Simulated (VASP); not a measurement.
VASP runs on MnAs (NiAs type) share one base input (PBE GGA, plane waves, VASP's PBE PAW potentials (set 64)) and change the settings named in each case.

File POSCAR:
```
MnAs
1
    1.8972000000    -3.2860460000     0.0000000000
    1.8972000000     3.2860460000     0.0000000000
    0.0000000000     0.0000000000     5.8140000000
Mn As
2 2
Direct
  0.0000000000   0.0000000000   0.5000000000
  0.0000000000   0.0000000000   0.0000000000
  0.3333330000   0.6666670000   0.2500000000
  0.6666670000   0.3333330000   0.7500000000
```

**INCAR**
```
! general
SYSTEM =MnAs
PREC   =Accurate
ENCUT  =400   ! plane-wave cut-off (eV)
LREAL  =.FALSE.   ! projection in real space or not
LASPH  =.TRUE.

! electronic loop
EDIFF  =1E-6
NELM   =100   ! most electronic steps
ALGO   =Normal   ! blocked Davidson
LMAXMIX=4

! smearing
ISMEAR =1
SIGMA  =0.1   ! width (eV)

! functional
GGA    =PE   ! PBE

! spin
ISPIN  =2
MAGMOM =3.6 3.6 0.0 0.0

! ions
ISIF   =2

! output
LWAVE  =.FALSE.
LCHARG =.FALSE.
LORBIT =10
```

KPOINTS:
```
Automatic mesh
0
Gamma
8 8 5
0 0 0
```

POTCAR, in this order: Mn_pv As (PBE.64 set). Program: vasp_std.

```
change        E(σ→0) (eV/atom)  pressure (GPa)  moment (μB)  −TS (eV)  electronic steps
------------  ----------------  --------------  -----------  --------  ----------------
base run               -7.0175           -6.67         6.84    0.0000                15
EDIFF = 1E-2               ___             ___          ___       ___               ___
EDIFF = 1E-3           -7.0175           -6.59         6.84    0.0000                12
EDIFF = 1E-4               ___             ___          ___       ___               ___
EDIFF = 1E-5           -7.0175           -6.67         6.84    0.0000                15
EDIFF = 1E-8           -7.0175           -6.70         6.84    0.0000                20
```

### Question
Complete the blanks.

### Answer

- EDIFF = 1E-2, E(σ→0) (eV/atom): -7.0165
- EDIFF = 1E-2, pressure (GPa): 2.69
- EDIFF = 1E-2, moment (μB): 6.86
- EDIFF = 1E-2, −TS (eV): 0.0002
- EDIFF = 1E-2, electronic steps: 10
- EDIFF = 1E-4, E(σ→0) (eV/atom): -7.0175
- EDIFF = 1E-4, pressure (GPa): -6.94
- EDIFF = 1E-4, moment (μB): 6.84
- EDIFF = 1E-4, −TS (eV): 0.0000
- EDIFF = 1E-4, electronic steps: 13

The moments were started parallel, and other spin orders were not tried in this run.

The compound is MnAs in the NiAs type structure. The cell was not relaxed at this level.
